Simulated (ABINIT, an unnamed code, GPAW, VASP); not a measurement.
Code comparison for Te2Mo (P6_3/mmc, 6 atoms in the cell)

Self-consistent single point.

```
Te2Mo
1.0
    3.50111     0.00000     0.00000
   -1.75056     3.03205     0.00000
    0.00000     0.00000    14.38265
Te Mo
4 2
Direct
  0.33333   0.66667   0.62782
  0.66667   0.33333   0.37218
  0.66667   0.33333   0.12782
  0.33333   0.66667   0.87218
  0.33333   0.66667   0.25000
  0.66667   0.33333   0.75000
```

All programs got the same cell, k-point mesh and kind of occupations (some realise fixed ones as a very narrow smearing) (in the unnamed code's words: kpoints.mp_grid.grid = 6 6 2; scf.occupations.method = fixed); potentials, basis and cutoffs are each program's usual ones.

| code | model | pressure (GPa) | largest force (eV/Å) | gap on the mesh (eV) | cutoff |
|---|---|---|---|---|---|
| ABINIT | PBE, norm-conserving pseudopotentials (PseudoDojo nc-sr-05 PBE standard) | 6.40 | 1.032 | 0.977 | 41 Ha |
| unnamed code | PBE, PAW files | 6.37 | 1.025 | 0.982 | 420 eV |
| VASP | PBE, VASP's PBE PAW potentials (set 64) | 6.33 | 1.052 | 0.970 | 300 eV |
| GPAW | PBE, GPAW PAW datasets PBE (gpaw-data 1.0.1) | 5.70 | 0.938 | 0.963 | 550 eV |

Gaps are read on the mesh.

The spread over the programs that give each value: pressure within 0.70 GPa; largest force within 0.114 eV/Å; gap on the mesh within 0.019 eV.

The starting cell comes from a database of computed structures (which also holds hypothetical and non-ambient phases and stackings), without a prior relaxation at this level. Its lattice was rescaled by a random factor within 2.5 % of one. On the unnamed code's run: Spin-orbit coupling is off. In the base run, with a pressure of about 6 GPa the cell is away from its equilibrium volume at this level. In the base run, forces exceed 1 eV/Å.

**Question.** Why do the programs differ, and what cannot be compared?

**Answer.** Differences of this kind can come from the potentials, where these differ, and from what each basis and cutoff leave unconverged. The valence holds different numbers of electrons (ABINIT 92, the unnamed code 92, VASP 52, GPAW 52). The zero of total energies and Fermi levels follows the potentials and each program's conventions, so they are not compared here. The unnamed code's pressure is given at a fixed set of plane waves, as the other plane-wave codes print theirs; with its correction for the finite basis it is 6.41 GPa. In the force vectors, GPAW (by 0.090) lies more than 0.08 eV/Å from the median of the plane-wave programs.

VASP's run is marked for a possible Pulay error in its stress at this cutoff; no cutoff test was made.

VASP ran the fixed occupations as a Gaussian smearing of 0.01 eV.

Left out of this page: Quantum ESPRESSO, CP2K, Elk, FLEUR and SIESTA (not drawn, or without a comparable value).

Keys are those of the unnamed code.
